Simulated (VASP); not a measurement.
# Shielding tensors and field gradients of HfO2, part 2 of 3

Aim: NMR shielding tensors and field gradients of HfO2. The cell is of the fluorite type, one of the forms listed for this formula, which need not be the common one. The start is a cell from a database of measured crystal structures.

VASP 6.6.1, plane waves and PAW; the level of theory is named at each step.

So far. Step 2 (Ground state): The cell has a gap of 3.71 eV on this mesh and a pressure of -3.7 GPa, which holds the misfit of the given cell and coordinates with this functional, and any error of cutoff, mesh and data sets. Spin-orbit coupling is left out, which can shift or reorder these edges.

## (3) Another functional

This step: chemical shifts by linear response (GIPAW), LDA; plane waves and PAW (Hf_sv_GW, O) (VASP 6.6.1).

The functional is changed, to see how much the shieldings depend on it.

File INCAR:

```
SYSTEM = HfO2
PREC = Accurate
ENCUT = 560
EDIFF = 1E-09
NELM = 100
ISMEAR = 0
SIGMA = 0.01
LREAL = .FALSE.
ALGO = Normal
GGA = CA
NBANDS = 18
LASPH = .TRUE.
LWAVE = .FALSE.
LCHARG = .FALSE.
KPAR = 2
LCHIMAG = .TRUE.
LEFG = .TRUE.
DQ = 0.001
ICHIBARE = 1
LNMR_SYM_RED = .TRUE.
```

File POSCAR:

```
HfO2
1.0
    0.0000000000      2.5575000000      2.5575000000
    2.5575000000      0.0000000000      2.5575000000
    2.5575000000      2.5575000000      0.0000000000
Hf O
1 2
Direct
    0.0000000000      0.0000000000      0.0000000000
    0.7500000000      0.7500000000      0.7500000000
    0.2500000000      0.2500000000      0.2500000000
```

File KPOINTS:

```
Automatic mesh
0
Gamma
8 8 8
0 0 0
```

The projector-augmented-wave data sets are Hf_sv_GW and O (LDA family, release 64).

The run is started by

```
> mpirun -np 2 vasp_std
```

The log of the run:

```text
[banner, memory and clock lines left out]
running    2 mpi-ranks, on    1 nodes
 distrk:  each k-point on    1 cores,    2 groups
 distr:  one band on    1 cores,    1 groups

 POSCAR found type information on POSCAR HfO
 POSCAR found :  2 types and       3 ions
 LDA part: xc-table for (Slater(with rela. corr.)+CA(PZ))
 , standard interpolation
 POSCAR, INCAR and KPOINTS ok, starting setup
 FFT: planning ... GRIDC
 FFT: planning ... GRID_SOFT
 FFT: planning ... GRID
 WAVECAR not read
 entering main loop
       N       E                     dE             d eps       ncg     rms          rms(c)
DAV:   1     0.150647545138E+03    0.15065E+03   -0.14942E+04  1044   0.140E+03
DAV:   2    -0.359003488402E+02   -0.18655E+03   -0.18247E+03  1390   0.322E+02
DAV:   3    -0.428069012281E+02   -0.69066E+01   -0.68891E+01  1210   0.659E+01
DAV:   4    -0.428343308170E+02   -0.27430E-01   -0.27419E-01  1434   0.479E+00
DAV:   5    -0.428344332805E+02   -0.10246E-03   -0.10246E-03  1252   0.271E-01    0.585E+01
DAV:   6    -0.360274992140E+02    0.68069E+01   -0.26330E+01  1102   0.347E+01    0.536E+01
DAV:   7    -0.357556478395E+02    0.27185E+00   -0.91266E-01  1178   0.767E+00    0.585E+01
DAV:   8    -0.366990291200E+02   -0.94338E+00   -0.92062E-01  1138   0.823E+00    0.156E+02
DAV:   9    -0.356433466305E+02    0.10557E+01   -0.19309E+00  1074   0.121E+01    0.313E+00
DAV:  10    -0.356456642011E+02   -0.23176E-02   -0.25042E-02  1268   0.133E+00    0.921E+00
DAV:  11    -0.356454875374E+02    0.17666E-03   -0.55530E-04  1226   0.203E-01    0.506E+00
DAV:  12    -0.356454757579E+02    0.11780E-04   -0.92767E-05  1254   0.737E-02    0.275E+00
DAV:  13    -0.356454684160E+02    0.73418E-05   -0.22405E-05  1100   0.374E-02    0.846E-01
DAV:  14    -0.356454672709E+02    0.11451E-05   -0.38564E-06  1250   0.135E-02    0.226E-01
DAV:  15    -0.356454672508E+02    0.20137E-07   -0.12707E-07  1208   0.309E-03    0.101E-01
DAV:  16    -0.356454672383E+02    0.12506E-07   -0.26857E-08  1186   0.129E-03    0.378E-02
DAV:  17    -0.356454672365E+02    0.17908E-08   -0.43838E-09  1184   0.552E-04    0.104E-02
DAV:  18    -0.356454672363E+02    0.18508E-09   -0.85393E-10   550   0.242E-04
ion   1
     0.0000000     0.0000000     0.0000000    -0.0000000    -0.0000000    -0.0000000
     0.0000654     0.0000000     0.0000000    -0.0000000    -0.0000000    -0.0000000
     0.0000901     0.0000000     0.0000000    -0.0000000    -0.0000000    -0.0000000
     0.0001241     0.0000000     0.0000000    -0.0000000    -0.0000000    -0.0000000
     0.0001709     0.0000000     0.0000000    -0.0000000    -0.0000000    -0.0000000

     0.0000000     0.0000000     0.0000000    -0.0000000    -0.0000000     0.0000000
     0.0000654     0.0000000     0.0000000    -0.0000000    -0.0000000     0.0000000
     0.0000901     0.0000000     0.0000000    -0.0000000    -0.0000000     0.0000000
     0.0001241     0.0000000     0.0000000    -0.0000000    -0.0000000     0.0000000
     0.0001709     0.0000000     0.0000000    -0.0000000    -0.0000000     0.0000000

ion   2
     0.0000000     0.0000000     0.0000000    -0.0000000     0.0000000    -0.0000000
     0.0000293     0.0000000     0.0000000    -0.0000000     0.0000000    -0.0000000
     0.0000403     0.0000000     0.0000000    -0.0000000     0.0000000    -0.0000000
     0.0000555     0.0000000     0.0000000    -0.0000000     0.0000000    -0.0000000
     0.0000765     0.0000000     0.0000000    -0.0000000     0.0000000    -0.0000000

     0.0000000     0.0000000     0.0000000    -0.0000000     0.0000000    -0.0000000
     0.0000293     0.0000000     0.0000000    -0.0000000     0.0000000    -0.0000000
     0.0000403     0.0000000     0.0000000    -0.0000000     0.0000000    -0.0000000
     0.0000555     0.0000000     0.0000000    -0.0000000     0.0000000    -0.0000000
     0.0000765     0.0000000     0.0000000    -0.0000000     0.0000000    -0.0000000

ion   3
     0.0000000     0.0000000     0.0000000     0.0000000     0.0000000    -0.0000000
     0.0000293     0.0000000     0.0000000     0.0000000     0.0000000    -0.0000000
     0.0000403     0.0000000     0.0000000     0.0000000     0.0000000    -0.0000000
     0.0000555     0.0000000     0.0000000     0.0000000     0.0000000    -0.0000000
     0.0000765     0.0000000     0.0000000     0.0000000     0.0000000    -0.0000000

     0.0000000     0.0000000     0.0000000     0.0000000     0.0000000    -0.0000000
     0.0000293     0.0000000     0.0000000     0.0000000     0.0000000    -0.0000000
     0.0000403     0.0000000     0.0000000     0.0000000     0.0000000    -0.0000000
     0.0000555     0.0000000     0.0000000     0.0000000     0.0000000    -0.0000000
     0.0000765     0.0000000     0.0000000     0.0000000     0.0000000    -0.0000000

   1 F= -.35645467E+02 E0= -.35645467E+02  d E =-.156186E-27
DAV:   1    -0.249645981883E+03   -0.24965E+03    0.00000E+00     0   0.000E+00
DAV:   2    -0.249645981883E+03    0.00000E+00    0.00000E+00     0   0.000E+00
BDIR= 1  IDIR= 2  IQ= -1
DAV:   1    -0.499283905230E+03   -0.49928E+03   -0.23519E-02  1046   0.114E+00
DAV:   2    -0.499284004583E+03   -0.99353E-04   -0.99353E-04  1276   0.238E-01
DAV:   3    -0.499284004921E+03   -0.33768E-06   -0.33765E-06  1246   0.131E-02
DAV:   4    -0.499284004923E+03   -0.27082E-08   -0.26959E-08  1310   0.101E-03
DAV:   5    -0.499284004923E+03   -0.28422E-10   -0.27430E-10  1028   0.904E-05
       N       E                     dE             d eps       ncg     rms
RMM:   1    -0.919714435260E+02   -0.91971E+02   -0.13213E+02  1688   0.543E+01
RMM:   2    -0.955893529497E+02   -0.36179E+01   -0.58663E+00  1972   0.922E+00
RMM:   3    -0.958709465664E+02   -0.28159E+00   -0.41446E-01  1987   0.187E+00
RMM:   4    -0.958884390000E+02   -0.17492E-01   -0.43754E-02  2034   0.482E-01
RMM:   5    -0.958897678616E+02   -0.13289E-02   -0.21292E-03  2013   0.113E-01
RMM:   6    -0.958898579455E+02   -0.90084E-04   -0.27272E-04  1933   0.324E-02
RMM:   7    -0.958898630150E+02   -0.50695E-05   -0.67274E-06  1659   0.641E-03
RMM:   8    -0.958898632510E+02   -0.23608E-06   -0.63918E-07  1569   0.175E-03
RMM:   9    -0.958898632674E+02   -0.16397E-07   -0.27813E-08  1462   0.446E-04
RMM:  10    -0.958898632686E+02   -0.11470E-08   -0.24177E-09  1295   0.148E-04
RMM:  11    -0.958898632687E+02   -0.12064E-09   -0.19810E-10  1083   0.681E-05
BDIR= 1  IDIR= 2  IQ=  0
DAV:   1    -0.499291923351E+03   -0.49929E+03   -0.57843E-11   548   0.602E-05
DAV:   2    -0.499291923351E+03   -0.27910E-10   -0.11919E-11   540   0.178E-05
       N       E                     dE             d eps       ncg     rms
RMM:   1    -0.919664924399E+02   -0.91966E+02   -0.13208E+02  1688   0.543E+01
[...]
N       E                     dE             d eps       ncg     rms
RMM:   1    -0.881493007511E+02   -0.88149E+02   -0.10469E+02  1678   0.521E+01
RMM:   2    -0.916947183267E+02   -0.35454E+01   -0.80365E+00  1980   0.936E+00
RMM:   3    -0.919598392579E+02   -0.26512E+00   -0.36914E-01  2017   0.185E+00
RMM:   4    -0.919730349557E+02   -0.13196E-01   -0.33013E-02  2051   0.478E-01
RMM:   5    -0.919740122209E+02   -0.97727E-03   -0.14307E-03  2062   0.110E-01
RMM:   6    -0.919740706885E+02   -0.58468E-04   -0.16397E-04  1977   0.306E-02
RMM:   7    -0.919740748043E+02   -0.41159E-05   -0.49716E-06  1671   0.643E-03
RMM:   8    -0.919740750225E+02   -0.21820E-06   -0.60536E-07  1627   0.183E-03
RMM:   9    -0.919740750409E+02   -0.18356E-07   -0.22964E-08  1541   0.436E-04
RMM:  10    -0.919740750419E+02   -0.10523E-08   -0.24353E-09  1364   0.143E-04
RMM:  11    -0.919740750421E+02   -0.12402E-09   -0.17114E-10  1082   0.633E-05
BDIR= 3  IDIR= 1  IQ=  0
DAV:   1    -0.499291923351E+03   -0.49929E+03   -0.56729E-11   548   0.602E-05
DAV:   2    -0.499291923351E+03    0.39222E-10   -0.14040E-11   540   0.178E-05
       N       E                     dE             d eps       ncg     rms
RMM:   1    -0.881479181085E+02   -0.88148E+02   -0.10467E+02  1678   0.521E+01
RMM:   2    -0.916832629272E+02   -0.35353E+01   -0.79417E+00  1980   0.936E+00
RMM:   3    -0.919585333541E+02   -0.27527E+00   -0.38884E-01  2014   0.188E+00
RMM:   4    -0.919723517757E+02   -0.13818E-01   -0.33415E-02  2037   0.483E-01
RMM:   5    -0.919733746584E+02   -0.10229E-02   -0.14915E-03  2018   0.113E-01
RMM:   6    -0.919734375697E+02   -0.62911E-04   -0.18219E-04  1930   0.316E-02
RMM:   7    -0.919734418701E+02   -0.43004E-05   -0.52288E-06  1621   0.646E-03
RMM:   8    -0.919734420496E+02   -0.17953E-06   -0.42080E-07  1569   0.174E-03
RMM:   9    -0.919734420684E+02   -0.18715E-07   -0.24222E-08  1490   0.459E-04
RMM:  10    -0.919734420696E+02   -0.12584E-08   -0.30113E-09  1319   0.153E-04
RMM:  11    -0.919734420698E+02   -0.15180E-09   -0.19987E-10  1042   0.652E-05
BDIR= 3  IDIR= 1  IQ=  1
DAV:   1    -0.499282928189E+03   -0.49928E+03   -0.25009E-02  1050   0.114E+00
DAV:   2    -0.499283033965E+03   -0.10578E-03   -0.10578E-03  1206   0.243E-01
DAV:   3    -0.499283034465E+03   -0.49939E-06   -0.49929E-06  1292   0.156E-02
DAV:   4    -0.499283034468E+03   -0.32140E-08   -0.32541E-08  1234   0.111E-03
DAV:   5    -0.499283034468E+03   -0.65029E-10   -0.40642E-10  1084   0.103E-04
       N       E                     dE             d eps       ncg     rms
RMM:   1    -0.881462205609E+02   -0.88146E+02   -0.10464E+02  1675   0.521E+01
RMM:   2    -0.916818112946E+02   -0.35356E+01   -0.79506E+00  1981   0.936E+00
RMM:   3    -0.919573822108E+02   -0.27557E+00   -0.38894E-01  2019   0.188E+00
RMM:   4    -0.919712194664E+02   -0.13837E-01   -0.33511E-02  2053   0.483E-01
RMM:   5    -0.919722471417E+02   -0.10277E-02   -0.15184E-03  2065   0.113E-01
RMM:   6    -0.919723083334E+02   -0.61192E-04   -0.17505E-04  1977   0.312E-02
RMM:   7    -0.919723125783E+02   -0.42449E-05   -0.53310E-06  1671   0.649E-03
RMM:   8    -0.919723127699E+02   -0.19163E-06   -0.48873E-07  1627   0.177E-03
RMM:   9    -0.919723127868E+02   -0.16957E-07   -0.23089E-08  1545   0.439E-04
RMM:  10    -0.919723127879E+02   -0.10878E-08   -0.26250E-09  1368   0.145E-04
RMM:  11    -0.919723127881E+02   -0.12459E-09   -0.16823E-10  1081   0.628E-05
BDIR= 3  IDIR= 2  IQ= -1
DAV:   1    -0.499283905230E+03   -0.49928E+03   -0.23519E-02  1046   0.114E+00
DAV:   2    -0.499284004583E+03   -0.99353E-04   -0.99353E-04  1276   0.238E-01
DAV:   3    -0.499284004921E+03   -0.33771E-06   -0.33765E-06  1246   0.131E-02
DAV:   4    -0.499284004923E+03   -0.26139E-08   -0.26956E-08  1310   0.101E-03
DAV:   5    -0.499284004923E+03   -0.77989E-10   -0.27221E-10  1028   0.904E-05
       N       E                     dE             d eps       ncg     rms
RMM:   1    -0.913445955293E+02   -0.91345E+02   -0.12126E+02  1701   0.530E+01
RMM:   2    -0.951360374065E+02   -0.37914E+01   -0.84590E+00  1962   0.951E+00
RMM:   3    -0.954274231266E+02   -0.29139E+00   -0.41772E-01  1988   0.192E+00
RMM:   4    -0.954432137661E+02   -0.15791E-01   -0.40870E-02  2038   0.510E-01
RMM:   5    -0.954444526187E+02   -0.12389E-02   -0.19790E-03  2029   0.116E-01
RMM:   6    -0.954445217718E+02   -0.69153E-04   -0.19411E-04  1958   0.308E-02
RMM:   7    -0.954445256214E+02   -0.38496E-05   -0.50352E-06  1658   0.620E-03
RMM:   8    -0.954445258090E+02   -0.18757E-06   -0.47591E-07  1602   0.172E-03
RMM:   9    -0.954445258261E+02   -0.17056E-07   -0.24913E-08  1513   0.456E-04
RMM:  10    -0.954445258273E+02   -0.12438E-08   -0.29124E-09  1348   0.152E-04
RMM:  11    -0.954445258274E+02   -0.13128E-09   -0.19503E-10  1056   0.648E-05
BDIR= 3  IDIR= 2  IQ=  0
DAV:   1    -0.499291923351E+03   -0.49929E+03   -0.57194E-11   548   0.602E-05
DAV:   2    -0.499291923351E+03   -0.20975E-10   -0.12415E-11   540   0.178E-05
       N       E                     dE             d eps       ncg     rms
RMM:   1    -0.913424408909E+02   -0.91342E+02   -0.12128E+02  1702   0.531E+01
RMM:   2    -0.951278930645E+02   -0.37855E+01   -0.83949E+00  1961   0.951E+00
RMM:   3    -0.954221135784E+02   -0.29422E+00   -0.41854E-01  1982   0.193E+00
RMM:   4    -0.954378757934E+02   -0.15762E-01   -0.40399E-02  2021   0.512E-01
RMM:   5    -0.954391752390E+02   -0.12994E-02   -0.21123E-03  1993   0.118E-01
RMM:   6    -0.954392523201E+02   -0.77081E-04   -0.21134E-04  1916   0.317E-02
RMM:   7    -0.954392563247E+02   -0.40046E-05   -0.51995E-06  1607   0.622E-03
RMM:   8    -0.954392565119E+02   -0.18721E-06   -0.47858E-07  1562   0.172E-03
RMM:   9    -0.954392565287E+02   -0.16738E-07   -0.23941E-08  1464   0.450E-04
RMM:  10    -0.954392565298E+02   -0.11828E-08   -0.27705E-09  1308   0.150E-04
RMM:  11    -0.954392565300E+02   -0.12957E-09   -0.19402E-10  1017   0.651E-05
BDIR= 3  IDIR= 2  IQ=  1
DAV:   1    -0.499299551040E+03   -0.49930E+03   -0.23494E-02  1046   0.114E+00
DAV:   2    -0.499299650377E+03   -0.99337E-04   -0.99337E-04  1284   0.238E-01
DAV:   3    -0.499299650708E+03   -0.33086E-06   -0.33079E-06  1262   0.129E-02
DAV:   4    -0.499299650710E+03   -0.24990E-08   -0.25531E-08  1294   0.982E-04
DAV:   5    -0.499299650711E+03   -0.12483E-09   -0.26436E-10  1010   0.896E-05
       N       E                     dE             d eps       ncg     rms
RMM:   1    -0.913402261958E+02   -0.91340E+02   -0.12130E+02  1702   0.531E+01
RMM:   2    -0.951235154819E+02   -0.37833E+01   -0.83706E+00  1962   0.951E+00
RMM:   3    -0.954166019283E+02   -0.29309E+00   -0.41698E-01  1987   0.193E+00
RMM:   4    -0.954323032689E+02   -0.15701E-01   -0.40212E-02  2036   0.511E-01
RMM:   5    -0.954335957656E+02   -0.12925E-02   -0.20959E-03  2029   0.118E-01
RMM:   6    -0.954336720785E+02   -0.76313E-04   -0.20951E-04  1959   0.317E-02
RMM:   7    -0.954336761535E+02   -0.40750E-05   -0.52364E-06  1656   0.629E-03
RMM:   8    -0.954336763447E+02   -0.19115E-06   -0.49731E-07  1601   0.175E-03
RMM:   9    -0.954336763615E+02   -0.16866E-07   -0.24090E-08  1503   0.450E-04
RMM:  10    -0.954336763627E+02   -0.11889E-08   -0.27882E-09  1344   0.150E-04
RMM:  11    -0.954336763629E+02   -0.12979E-09   -0.19483E-10  1057   0.650E-05
       N       E                     dE             d eps       ncg     rms
RLQ:   1    -0.847358314991E+00   -0.84736E+00   -0.20047E+00  1680   0.686E+00
RLQ:   2    -0.890738203885E+00   -0.43380E-01   -0.73005E-02  1831   0.949E-01
RLQ:   3    -0.893154970049E+00   -0.24168E-02   -0.50059E-03  1780   0.172E-01
RLQ:   4    -0.893287564757E+00   -0.13259E-03   -0.24019E-04  1829   0.409E-02
RLQ:   5    -0.893296109724E+00   -0.85450E-05   -0.19539E-05  1700   0.100E-02
RLQ:   6    -0.893296723355E+00   -0.61363E-06   -0.12165E-06  1358   0.254E-03
RLQ:   7    -0.893296772793E+00   -0.49438E-07   -0.10160E-07  1300   0.687E-04
RLQ:   8    -0.893296777287E+00   -0.44943E-08   -0.94597E-09  1116   0.209E-04
RLQ:   9    -0.893296777727E+00   -0.43993E-09   -0.88462E-10   901   0.812E-05
```

Run time: 2.2 min. Hardware: 2 MPI ranks of Intel Xeon 6975P-C (Granite Rapids), shared host; peak memory 0.44 GiB.

(Part 2 of 3 ends here.)

[Lines on the potential files, build, host, timing and source positions are cut from VASP's logs without a mark.]

[Logs are printed without paths, hosts, clocks, repeated set-up lines and the standing remarks that a program may print on its own settings, such as how far it seeks lower states.]

[Hosts, paths, dates, database ids (printed as entryN), source tags and the programs' standing remarks are cut or masked in the printed files.]
